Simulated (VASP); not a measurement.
# LaN (P1) in VASP: single point with PBEsol

Aim: the single point of LaN with PBEsol.

Program: VASP 6.6.1. These are calculated values, not measurements. Logs are shortened: lines on timing, memory, paths and dates and some standing lists are left out, and cuts for length are marked.

### 1 The cell of the first run

The typed cell holds 16 atoms: a = 7.926 Å, b = 7.926 Å, c = 7.926 Å, α = 60.00°, β = 60.00°, γ = 60.00°.

### 2 Single point, PBEsol

Contents of INCAR:

```
ALGO     = Normal         # electronic algorithm
EDIFF    = 1E-6           # SCF threshold, eV
ENCUT    = 520            # plane-wave cutoff, eV
GGA      = PS             # functional
ISIF     = 2              # what is computed and relaxed
ISMEAR   = -1             # smearing method
LASPH    = T              # aspherical terms in the spheres
LCHARG   = F              # write CHGCAR
LREAL    = Auto         
LWAVE    = F              # write WAVECAR
NBANDS   = 78             # bands
NELM     = 60             # most SCF steps
PREC     = Accurate       # precision mode
SIGMA    = 0.026          # smearing width, eV
```

Contents of KPOINTS:

```
k-points
0
Gamma
  2 2 2
```

Contents of POSCAR:

```
LaN
1.0
    0.0000000000      5.6047689224      5.6047689224
    5.6047689224      0.0000000000      5.6047689224
    5.6047689224      5.6047689224      0.0000000000
La N
8 8
Direct
    0.0078890853     -0.0182495481      0.0009929937
   -0.0037476121      0.0119650785      0.4817580417
   -0.0049231289      0.5098911373     -0.0002405095
    0.0002437210      0.4914202598      0.5125743879
    0.5045349843      0.0014696413     -0.0061820568
    0.5105212257      0.0054295726      0.5027107342
    0.4975367475      0.4955864441      0.0022656599
    0.4884616187      0.5024136658      0.5044653114
    0.1258254372      0.1296338012      0.1124270258
    0.1260316901      0.1142399462      0.6235406934
    0.1273310300      0.6090297472      0.1398314562
    0.1117408244      0.6429925212      0.6239903105
    0.6337603832      0.1146055277      0.1340785874
    0.6286220804      0.1360233598      0.6298601332
    0.6153696161      0.6224683922      0.1347173292
    0.6261964674      0.6317392472      0.6179677607
```

Potentials or basis: VASP PAW PBE potentials, release 64 (La, N).

The run is started by

```sh
$ cat potpaw_PBE.64/La/POTCAR potpaw_PBE.64/N/POTCAR > POTCAR
$ mpirun -np 1 vasp_std > vasp.out
```

OUTCAR:

```text
EDIFF = 1E-6
   ENCUT = 520
   GGA = PS
   ISIF = 2
   ISMEAR = -1
   LASPH = T
   LREAL = Auto
   NELM = 60
   PREC = Accurate

 ion  position               nearest neighbor table
   1  0.008  0.982  0.001-  11 2.41  13 2.42  10 2.44   9 2.45
   2  0.996  0.012  0.482-  14 2.39   9 2.39  12 2.39  10 2.42
   3  0.995  0.510  1.000-  11 2.41  12 2.43  15 2.46   9 2.46
   4  0.000  0.491  0.513-  11 2.41  16 2.42  12 2.43  10 2.44
   5  0.505  0.001  0.994-  14 2.36   9 2.45  15 2.46  13 2.48
   6  0.511  0.005  0.503-  13 2.39  16 2.42  14 2.43  10 2.50
[... 8 lines left out ...]
  15  0.615  0.622  0.135-   8 2.39   7 2.44   5 2.46   3 2.46
  16  0.626  0.632  0.618-   6 2.42   4 2.42   8 2.46   7 2.49

  LATTYP: Found a face centered cubic cell.
 ALAT       =    11.2095378448

  Lattice vectors:

 A1 = (   0.0000000000,   5.6047689224,   5.6047689224)
 A2 = (   5.6047689224,   0.0000000000,   5.6047689224)
 A3 = (   5.6047689224,   5.6047689224,   0.0000000000)

Analysis of symmetry for initial positions (statically):
=====================================================================
 Subroutine PRICEL returns:
 Original cell was already a primitive cell.

 Routine SETGRP: Setting up the symmetry group for a
 face centered cubic supercell.

 Subroutine GETGRP returns: Found  1 space group operations
 (whereof  1 operations were pure point group operations)
 out of a pool of 48 trial point group operations.

The static configuration has the point symmetry C_1 .

Analysis of symmetry for dynamics (positions and initial velocities):
=====================================================================
 Subroutine PRICEL returns:
 Original cell was already a primitive cell.

 Routine SETGRP: Setting up the symmetry group for a
 face centered cubic supercell.

 Subroutine GETGRP returns: Found  1 space group operations
 (whereof  1 operations were pure point group operations)
 out of a pool of 48 trial point group operations.

The dynamic configuration has the point symmetry C_1 .

 Subroutine INISYM returns: Found  1 space group operations
 (whereof  1 operations are pure point group operations),
 and found     1 'primitive' translations

----------------------------------------------------------------------------------------

[... 104 lines left out ...]
   LREAL  =      T    real-space projection
   EDIFFG = 0.1E-04   stopping-criterion for IOM
   NSW    =      0    number of steps for IOM
   IBRION =     -1    ionic relax: 0-MD 1-quasi-New 2-CG
   NFREE  =      0    steps in history (QN), initial steepest desc. (CG)
   ISIF   =      2    stress and relaxation
   ISYM   =      2    0-nonsym 1-usesym 2-fastsym
   POTIM  = 0.5000    time-step for ionic-motion
   TEBEG  =    0.0;   TEEND  =   0.0 temperature during run
   PSTRESS=    0.0 pullay stress
   NELECT =     128.0000    total number of electrons
   NUPDOWN=      -1.0000    fix difference up-down
   EMIN   =  10.00;   EMAX   =-10.00  energy-range for DOS
   EFERMI =   0.00;   METHOD = LEGACY
   ISMEAR =    -1;   SIGMA  =   0.03  broadening in eV -4-tet -1-fermi 0-gaus
   EFERMI_NEDOS =   21; number of points for ismear=-14 and -15
   IALGO  =     38    algorithm
   IMIX   =      4    mixing-type and parameters
     AMIX     =   0.40;   BMIX     =  1.00
     AMIX_MAG =   1.60;   BMIX_MAG =  1.00
  volume/ion in A,a.u.               =      22.01       148.52
  Fermi-wavevector in a.u.,A,eV,Ry     =   1.168361  2.207882 18.572875  1.365068
  Thomas-Fermi vector in A             =   2.304849
   LORBIT       =      0    0 simple, 1 ext, 2 COOP (PROOUT), +10 PAW based schemes
   GGA     = PS    functional components
   LHFCALC =     F    Hartree Fock is set to
   AEXX    =    0.0000 exact exchange contribution
   IVDW    =     0    specifies the selected vdW correction
   LEPSILON=     F    determine dielectric tensor
   LRPA    =     F    only Hartree local field effects (RPA)
 non-spin polarized calculation
  energy-cutoff  :      520.00
  volume of cell :      352.13
 maximum number of plane-waves:      9528
 NGX is ok and might be reduce to    60
   NGX = 29   NGY = 29   NGZ = 29

 number of electron     128.0000003 magnetization

 Free energy of the ion-electron system (eV)
  ---------------------------------------------------
  ext. energy  EPLUGINS =         0.00000000
  ---------------------------------------------------
  free energy    TOTEN  =      -132.10254212 eV

  energy without entropy =     -132.10254211  energy(sigma->0) =     -132.10254212

 E-fermi :   6.4874     XC(G=0):  -9.7883

 val. band max:        5.9796166805   @ k =   0.0000   0.0000   0.0000
 cond. band min:       6.9862989348   @ k =   0.0000   0.0000   0.0000
 fundamental gap:      1.0066822544
 Fermi energy:         6.4873743327

 k-point     1 :       0.0000    0.0000    0.0000
  band No.  band energies     occupation
      1     -24.9797      2.00000
      2     -24.8805      2.00000
      3     -24.8516      2.00000
      4     -24.8101      2.00000
      5     -24.7802      2.00000
      6     -24.7461      2.00000
[... 621 lines left out ...]
     75       9.1429      0.00000
     76       9.1874      0.00000
 [bands above 76 left out]

------------------------ aborting loop because EDIFF is reached ----------------------------------------

  FORCE on cell =-STRESS in cart. coord.  units (eV):
  Direction    XX          YY          ZZ          XY          YZ          ZX
  --------------------------------------------------------------------------------------
  -------------------------------------------------------------------------------------
  Total       -6.8855850     -7.1381034     -6.9368368     -0.1246707     -0.3149303     -0.2429974
  in kB      -31.3291273    -32.4780755    -31.5623207     -0.5672467     -1.4329200     -1.1056283
  external PRESSURE =     -31.7898412 kB  Pullay stress =       0.0000000 kB

 VOLUME and BASIS-vectors are now :
 -----------------------------------------------------------------------------
  energy-cutoff  :      520.00
  volume of cell :      352.13
      direct lattice vectors                 reciprocal lattice vectors
     0.000000000  5.604768922  5.604768922    -0.089209744  0.089209744  0.089209744
     5.604768922  0.000000000  5.604768922     0.089209744 -0.089209744  0.089209744
     5.604768922  5.604768922  0.000000000     0.089209744  0.089209744 -0.089209744

 POSITION                                       TOTAL-FORCE (eV/Angst)
 -----------------------------------------------------------------------------------
      5.50805      0.04978      5.54670         0.367039     -0.307551      0.437594
      2.76720      8.28391      5.65083         0.253526      0.801075      0.204934
      8.46124     11.18060      8.43500        -0.325241     -0.016136     -0.468690
      5.62716      2.87423      2.75566        -0.077686     -0.320433     -0.129009
      5.57836      8.39792      2.83604         0.505801      0.365803     -0.316694
      2.84801      5.67893      2.89178        -0.375557     -0.489514     -0.811557
[... 8 lines left out ...]
      4.24385      4.20406      6.93780        -0.276899     -0.221322      0.182610
      7.00432      6.97325      7.05044         0.196288      0.234332     -0.230368
 -----------------------------------------------------------------------------------
    total drift:                               -0.000269     -0.001205      0.000632

  FREE ENERGIE OF THE ION-ELECTRON SYSTEM (eV)
  ---------------------------------------------------
  free  energy   TOTEN  =      -132.1025421159 eV

  energy  without entropy=     -132.1025421147  energy(sigma->0) =     -132.10254212
```

OSZICAR:

```text
N       E                     dE             d eps       ncg     rms          rms(c)
DAV:   1     0.187310007228E+04    0.18731E+04   -0.43366E+04  1248   0.233E+03
DAV:   2     0.639019779913E+03   -0.12341E+04   -0.11827E+04  1672   0.476E+02
DAV:   3     0.505256601455E+02   -0.58849E+03   -0.57624E+03  2096   0.322E+02
[... 13 lines left out ...]
DAV:  17    -0.132102522615E+03   -0.56027E-04   -0.43841E-04  2368   0.103E-01    0.180E-02
DAV:  18    -0.132102537169E+03   -0.14554E-04   -0.15452E-04  2112   0.623E-02    0.935E-03
DAV:  19    -0.132102539922E+03   -0.27528E-05   -0.37819E-05  1792   0.403E-02    0.391E-03
DAV:  20    -0.132102541759E+03   -0.18375E-05   -0.13743E-05  1296   0.222E-02    0.132E-03
DAV:  21    -0.132102542116E+03   -0.35691E-06   -0.35805E-06  1024   0.198E-02
   1 F= -.13210254E+03 E0= -.13210254E+03  d E =-.125591E-08
```

Run time: 9.5 min. Hardware: 1 thread of AMD EPYC 9R45 (Zen 5), shared host; peak memory 0.53 GiB.

What came out:

```
Free energy            : -132.1025 eV
Pressure               : -3.2 GPa
Largest force          : 1.019 eV/Å
Band gap on the k mesh : 1.01 eV, direct
```

Forces in eV/Å, atoms in the order of the input:
```
La   0.367 -0.308  0.438
La   0.254  0.801  0.205
La  -0.325 -0.016 -0.469
La  -0.078 -0.320 -0.129
La   0.506  0.366 -0.317
La  -0.376 -0.490 -0.812
La  -0.163  0.322  0.206
La   0.450  0.022  0.709
N   -0.225 -0.254  0.336
N    0.138  0.271  0.258
N   -0.124 -0.070  0.086
N   -0.150  0.251 -0.317
N   -0.050 -0.320  0.136
N   -0.143 -0.269 -0.283
N   -0.277 -0.221  0.183
N    0.196  0.234 -0.230
```

Levels at points of the mesh, in eV from the valence-band top:
```csv
k point,band 60,band 61,band 62,band 63,band 64,band 65,band 66,band 67,band 68,band 69
"(0.00, 0.00, 0.00)",-0.13,-0.10,-0.07,-0.03,0.00,1.01,2.06,2.06,2.15,2.37
"(0.50, 0.00, 0.00)",-0.64,-0.62,-0.57,-0.56,-0.53,2.14,2.17,2.18,2.26,2.29
"(0.00, 0.50, 0.00)",-0.67,-0.64,-0.58,-0.57,-0.55,2.14,2.17,2.20,2.24,2.27
"(0.00, 0.00, 0.50)",-0.70,-0.66,-0.60,-0.55,-0.50,2.14,2.17,2.23,2.27,2.30
"(0.50, 0.50, 0.50)",-0.64,-0.63,-0.59,-0.56,-0.54,2.13,2.18,2.19,2.24,2.30
"(0.50, 0.50, 0.00)",-1.11,-1.05,-1.02,-0.34,-0.28,2.10,2.19,2.27,2.29,2.49
"(0.00, 0.50, 0.50)",-1.08,-1.05,-1.04,-0.33,-0.30,2.10,2.17,2.25,2.29,2.48
"(0.50, 0.00, 0.50)",-1.07,-1.05,-1.03,-0.32,-0.29,2.10,2.17,2.23,2.32,2.49
```

Caveat: the k points lie up to 0.49 Å⁻¹ apart; the PAW data sets were made with another functional, which shifts forces and pressure a little; spin-orbit coupling is left out, which moves the levels of the heavy elements.
